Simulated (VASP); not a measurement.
Input for VASP

**INCAR**
```
SYSTEM = Ta
PREC = Accurate
ENCUT = 400
EDIFF = 1E-6
NELM = 100
ALGO = Normal
LREAL = .FALSE.
LASPH = .TRUE.
ISMEAR = 1
SIGMA = 0.1
GGA = PE
LMAXMIX = 6
LWAVE = .FALSE.
LCHARG = .FALSE.
ISIF = 2
```

**KPOINTS**
```
Automatic mesh
0
Gamma
4 4 4
0 0 0
```

### POSCAR
```
Ta
1
   -3.1803651000     3.1803651000     3.1803651000
    3.1803651000    -3.1803651000     3.1803651000
    3.1803651000     3.1803651000    -3.1803651000
Ta
1
Direct
  0.0000000000   0.0000000000   0.0000000000
```

POTCAR, in this order: Ta_pv (PBE.64 set). Program: vasp_std.

Task: What happens when VASP runs on this input?

Result: There is a fault: the lattice was typed in bohr, and VASP reads ångström. The run ends without an error. Against the sound run, the energy per atom (σ→0) increases by 9.158 eV/atom; the pressure increases by 6.53 GPa; the volume increases by 570 %.

**standard output**
```
 POSCAR found type information on POSCAR Ta
 POSCAR found :  1 types and       1 ions
 Reading from existing POTCAR
 Reading from existing POTCAR
 LDA part: xc-table for (Slater+PW92), standard interpolation
 POSCAR, INCAR and KPOINTS ok, starting setup
 WAVECAR not read
 entering main loop
       N       E                     dE             d eps       ncg     rms          rms(c)
DAV:   1     0.111632147402E+02    0.11163E+02   -0.50204E+03   208   0.698E+02
DAV:   2    -0.225186004168E+01   -0.13415E+02   -0.13105E+02   199   0.945E+01
DAV:   3    -0.309726654161E+01   -0.84541E+00   -0.76321E+00   229   0.152E+01
DAV:   4    -0.319160608134E+01   -0.94340E-01   -0.82395E-01   203   0.309E+00
DAV:   5    -0.320283907985E+01   -0.11233E-01   -0.10692E-01   228   0.865E-01    0.302E+00
DAV:   6    -0.265539037057E+01    0.54745E+00   -0.29418E+00   189   0.834E+00    0.988E-01
DAV:   7    -0.263635661329E+01    0.19034E-01   -0.96070E-02   231   0.148E+00    0.670E-01
DAV:   8    -0.263762116787E+01   -0.12646E-02   -0.27505E-02   223   0.634E-01    0.350E-01
DAV:   9    -0.263905968049E+01   -0.14385E-02   -0.99876E-03   194   0.539E-01    0.199E-01
DAV:  10    -0.263982823105E+01   -0.76855E-03   -0.55214E-03   146   0.430E-01    0.802E-02
DAV:  11    -0.264015196472E+01   -0.32373E-03   -0.24996E-04   199   0.145E-01    0.681E-02
DAV:  12    -0.264026927879E+01   -0.11731E-03   -0.91966E-04   153   0.115E-01    0.248E-02
DAV:  13    -0.264028031134E+01   -0.11033E-04   -0.46158E-05   152   0.585E-02    0.687E-03
DAV:  14    -0.264028201897E+01   -0.17076E-05   -0.19456E-05   202   0.237E-02    0.157E-03
DAV:  15    -0.264028242261E+01   -0.40364E-06   -0.10305E-06   104   0.620E-03

 -----------------------------------------------------------------------------
|                                                                             |
|               ----> ADVICE to this user running VASP <----                  |
|                                                                             |
|     Your highest band is occupied at some k-points! Unless you are          |
|     performing a calculation for an insulator or semiconductor, without     |
|     unoccupied bands, you have included TOO FEW BANDS!! Please increase     |
|     the parameter NBANDS in file INCAR to ensure that the highest band      |
|     is unoccupied at all k-points. It is always recommended to include      |
|     a few unoccupied bands to accelerate the convergence of                 |
|     molecular-dynamics runs (even for insulators or semiconductors),        |
|     since the presence of unoccupied bands improves wavefunction            |
|     prediction and helps to suppress 'band-crossings'.                      |
|                                                                             |
 -----------------------------------------------------------------------------

   1 F= -.26402824E+01 E0= -.26364326E+01  d E =-.115495E-01
```

OUTCAR:
```
------------------------ aborting loop because EDIFF is reached ----------------------------------------
  FORCE on cell =-STRESS in cart. coord.  units (eV):
  Direction    XX          YY          ZZ          XY          YZ          ZX
  --------------------------------------------------------------------------------------
  Total       -1.2293139     -1.2293139     -1.2293139      0.0000000      0.0000000     -0.0000000
  in kB      -15.3067311    -15.3067311    -15.3067311      0.0000000      0.0000000     -0.0000000
  external PRESSURE =     -15.3067311 kB  Pullay stress =       0.0000000 kB
  volume of cell :      128.67
      direct lattice vectors                 reciprocal lattice vectors
    -3.180365100  3.180365100  3.180365100     0.000000000  0.157214654  0.157214654
     3.180365100 -3.180365100  3.180365100     0.157214654  0.000000000  0.157214654
     3.180365100  3.180365100 -3.180365100     0.157214654  0.157214654  0.000000000
 POSITION                                       TOTAL-FORCE (eV/Angst)
 -----------------------------------------------------------------------------------
      0.00000      0.00000      0.00000        -0.000000      0.000000      0.000000
 -----------------------------------------------------------------------------------
    total drift:                               -0.000000      0.000000      0.000000
  FREE ENERGIE OF THE ION-ELECTRON SYSTEM (eV)
  ---------------------------------------------------
  free  energy   TOTEN  =        -2.6402824226 eV

  energy  without entropy=       -2.6287329722  energy(sigma->0) =       -2.63643261
```
(Selected blocks of OUTCAR.)

To mend it, correct POSCAR, correct KPOINTS.
### POSCAR
```
Ta
1
   -1.6830000000     1.6830000000     1.6830000000
    1.6830000000    -1.6830000000     1.6830000000
    1.6830000000     1.6830000000    -1.6830000000
Ta
1
Direct
  0.0000000000   0.0000000000   0.0000000000
```
### KPOINTS
```
Automatic mesh
0
Gamma
11 11 11
0 0 0
```
The mended run (PBE GGA, plane waves, VASP's PBE PAW potentials (set 64)) converges, and its OSZICAR ends with
```
   1 F= -.11794186E+02 E0= -.11794125E+02  d E =-.184620E-03
```

The compound is Ta in the bcc structure. The cell was not relaxed at this level. Only the faulty run warned that the highest band is occupied; with the right lattice the warning goes away at the same number of bands. Both runs are without spin polarisation, though Ta atoms as far apart as in the faulty cell may carry moments, which would lower its energy.
